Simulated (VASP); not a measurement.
Level of theory: PBEsol GGA, VASP's PBE PAW potentials (set 64) (plane waves; VASP).

A VASP calculation is set up with these files.

INCAR:
```
DIPOL = 0.123 0.137 0.151
SYSTEM = SrMgF4
GGA = PS   ! PBEsol
NELM = 100
PREC = Accurate
ENCUT = 520
ISMEAR = 0
SIGMA = 0.01   ! width (eV)
LWAVE = .False.
EDIFF = 1E-7
ALGO = Normal
LCHARG = .False.
ISIF = 2   ! forces and stress, cell fixed
LMAXMIX = 4   ! l cut-off of mixed one-centre charges
LASPH = .True.   ! aspherical one-centre terms
LREAL = .False.   ! projection in real space or not
LCALCPOL = .True.
```

**POSCAR**
```
SrMgF4
1.0
  1.9660229096  -7.2172827986   0.0000000000
  1.9660229096   7.2172827986   0.0000000000
  0.0000000000   0.0000000000   5.6010327944
Sr Mg F
2 2 8
Direct
  0.3410726595   0.6589273405   0.0409781692
  0.6589273405   0.3410726595   0.5409781692
  0.9157181412   0.0842818588   0.5877991477
  0.0842818588   0.9157181412   0.0877991477
  0.8351921814   0.1648078186   0.3089046111
  0.1648078186   0.8351921814   0.8089046111
  0.0349814617   0.9650185383   0.4502776110
  0.9650185383   0.0349814617   0.9502776110
  0.8009980765   0.1990019235   0.7871987473
  0.1990019235   0.8009980765   0.2871987473
  0.4147642979   0.5852357021   0.6078317136
  0.5852357021   0.4147642979   0.1078317136
```

KPOINTS:
```
kpoints
0
G
 7 7 5
0 0 0
```

POTCAR, in this order: Sr_sv Mg F (PBE.64 set). Program: vasp_std.

The run wrote:

**OSZICAR**
```
       N       E                     dE             d eps       ncg     rms          rms(c)
DAV:   1     0.579941182722E+03    0.57994E+03   -0.44559E+04  4608   0.160E+03
DAV:   2    -0.348938758116E+02   -0.61484E+03   -0.60081E+03  5800   0.378E+02
DAV:   3    -0.711972710471E+02   -0.36303E+02   -0.36180E+02  6088   0.916E+01
DAV:   4    -0.720872911923E+02   -0.89002E+00   -0.88877E+00  6808   0.123E+01
DAV:   5    -0.721158916416E+02   -0.28600E-01   -0.28599E-01  5624   0.170E+00    0.235E+01
DAV:   6    -0.674327490023E+02    0.46831E+01   -0.22507E+01  5344   0.215E+01    0.181E+01
DAV:   7    -0.674075285773E+02    0.25220E-01   -0.73663E-01  6408   0.420E+00    0.952E+00
DAV:   8    -0.674241878103E+02   -0.16659E-01   -0.13276E-01  5360   0.268E+00    0.740E-01
DAV:   9    -0.674306845391E+02   -0.64967E-02   -0.22013E-02  5872   0.933E-01    0.318E-01
DAV:  10    -0.674345206890E+02   -0.38361E-02   -0.35621E-03  5448   0.337E-01    0.135E-01
DAV:  11    -0.674350073528E+02   -0.48666E-03   -0.46609E-04  5856   0.124E-01    0.346E-02
DAV:  12    -0.674350792955E+02   -0.71943E-04   -0.14842E-04  5768   0.820E-02    0.151E-02
DAV:  13    -0.674350851367E+02   -0.58412E-05   -0.33147E-05  5528   0.400E-02    0.779E-03
DAV:  14    -0.674350858313E+02   -0.69459E-06   -0.55890E-06  5712   0.141E-02    0.496E-03
DAV:  15    -0.674350855615E+02    0.26979E-06   -0.20880E-06  5336   0.815E-03    0.242E-03
DAV:  16    -0.674350853823E+02    0.17919E-06   -0.34972E-07  4352   0.577E-03    0.959E-04
DAV:  17    -0.674350854057E+02   -0.23361E-07   -0.18772E-07  3664   0.316E-03
   1 F= -.67435085E+02 E0= -.67435085E+02  d E =-.913607E-66
```

File OUTCAR:
```
------------------------ aborting loop because EDIFF is reached ----------------------------------------
  FORCE on cell =-STRESS in cart. coord.  units (eV):
  Direction    XX          YY          ZZ          XY          YZ          ZX
  --------------------------------------------------------------------------------------
  Total       -0.2204112      1.0306675     -0.6733030      0.0000000      0.0000000      0.0000000
  in kB       -2.2216921     10.3888802     -6.7867323      0.0000000      0.0000000      0.0000000
  external PRESSURE =       0.4601519 kB  Pullay stress =       0.0000000 kB
  volume of cell :      158.95
      direct lattice vectors                 reciprocal lattice vectors
     1.966022910 -7.217282799  0.000000000     0.254320536 -0.069278150  0.000000000
     1.966022910  7.217282799  0.000000000     0.254320536  0.069278150  0.000000000
     0.000000000  0.000000000  5.601032794     0.000000000  0.000000000  0.178538501
 POSITION                                       TOTAL-FORCE (eV/Angst)
 -----------------------------------------------------------------------------------
      1.96602      2.29405      0.22952         0.000000      0.046824     -0.034959
      1.96602     -2.29405      3.03004         0.000000     -0.046824     -0.034959
      1.96602     -6.00071      3.29228         0.000000      0.254501      0.447913
      1.96602      6.00071      0.49177         0.000000     -0.254501      0.447913
      1.96602     -4.83835      1.73018         0.000000      0.016899      0.002439
      1.96602      4.83835      4.53070         0.000000     -0.016899      0.002439
      1.96602      6.71234      2.52202         0.000000     -0.433621     -0.524756
      1.96602     -6.71234      5.32254         0.000000      0.433621     -0.524756
      1.96602     -4.34478      4.40913         0.000000      0.130742     -0.036450
      1.96602      4.34478      1.60861         0.000000     -0.130742     -0.036450
      1.96602      1.23034      3.40449         0.000000      0.002525      0.145814
      1.96602     -1.23034      0.60397         0.000000     -0.002525      0.145814
 -----------------------------------------------------------------------------------
    total drift:                               -0.000001      0.000000      0.000608
  FREE ENERGIE OF THE ION-ELECTRON SYSTEM (eV)
  ---------------------------------------------------
  free  energy   TOTEN  =       -67.4350854057 eV

  energy  without entropy=      -67.4350854057  energy(sigma->0) =      -67.43508541

            Ionic dipole moment: p[ion]=(   -13.36896    -8.08336    23.80292 ) |e| Angst

 Total electronic dipole moment: p[elc]=(    -0.00000     0.00000     4.89023 ) |e| Angst
```
(Selected blocks of OUTCAR.)

File OUTCAR:
```
 val. band max:       -1.5163881589   @ k =   0.2857   0.1429   0.0000

 cond. band min:       5.2644461232   @ k =   0.0000   0.0000   0.0000


 Fermi energy:        -1.3969016949

 k-point     1 :       0.0000    0.0000    0.0000
  band No.  band energies     occupation
      1     -31.8653      2.00000
      2     -31.8401      2.00000
      3     -21.5362      2.00000
      4     -21.2893      2.00000
      5     -21.0825      2.00000
      6     -21.0706      2.00000
      7     -20.9947      2.00000
      8     -20.8558      2.00000
      9     -20.7768      2.00000
     10     -20.7672      2.00000
     11     -13.8979      2.00000
     12     -13.8622      2.00000
     13     -13.8493      2.00000
     14     -13.8248      2.00000
     15     -13.8041      2.00000
     16     -13.6415      2.00000
     17      -4.2380      2.00000
     18      -4.0533      2.00000
     19      -4.0165      2.00000
     20      -3.9009      2.00000
     21      -3.6007      2.00000
     22      -3.5751      2.00000
     23      -3.5560      2.00000
     24      -3.1119      2.00000
     25      -3.0756      2.00000
     26      -3.0534      2.00000
     27      -2.5540      2.00000
     28      -2.4956      2.00000
     29      -2.3968      2.00000
     30      -2.3259      2.00000
     31      -2.3143      2.00000
     32      -2.3089      2.00000
     33      -2.2959      2.00000
     34      -2.0606      2.00000
     35      -2.0319      2.00000
     36      -1.9543      2.00000
     37      -1.7799      2.00000
     38      -1.7548      2.00000
     39      -1.6686      2.00000
     40      -1.5590      2.00000
     41       5.2644      0.00000
     42       7.4508      0.00000
     43       8.1385      0.00000
     44       8.4438      0.00000
     45       8.6051      0.00000
     46       9.0081      0.00000
     47       9.1356      0.00000
     48       9.1582      0.00000

 k-point     2 :       0.1429   -0.0000    0.0000
  band No.  band energies     occupation
...
```

The structure comes from a computed database's SrMgF4 entry (Cmc2_1); how it stands against other phases isn't given here. It was relaxed first, and its atoms were then moved a fraction 0.15 of the way towards a centrosymmetric structure, as one point on a polarization path. So this isn't the relaxed crystal, and large forces remain.
